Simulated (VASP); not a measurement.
Four VASP jobs (plane waves, PAW):

A. V (bcc), 1 atom, LDA, static run, 520 eV, 17×17×17 Γ-centred mesh
B. AgBr (rock salt), 2 atoms, PBEsol, optics run with many empty bands, 400 eV, 10×10×10 Γ-centred mesh
C. TiO$_{2}$ (rutile), 6 atoms, PBE+SOC, static run, 520 eV, 5×5×7 Γ-centred mesh
D. InSe (space group P6_3/mmc), 8 atoms, r2SCAN, static run, 400 eV, 7×7×2 Γ-centred mesh

Times come from single runs on busy shared machines, so they are rough: good to a factor of about 2.

### Question
Order them by core time, cheapest first.

### Answer
A (7 core-seconds), B (20 core-seconds), C (4 core-minutes), D (30 core-minutes)
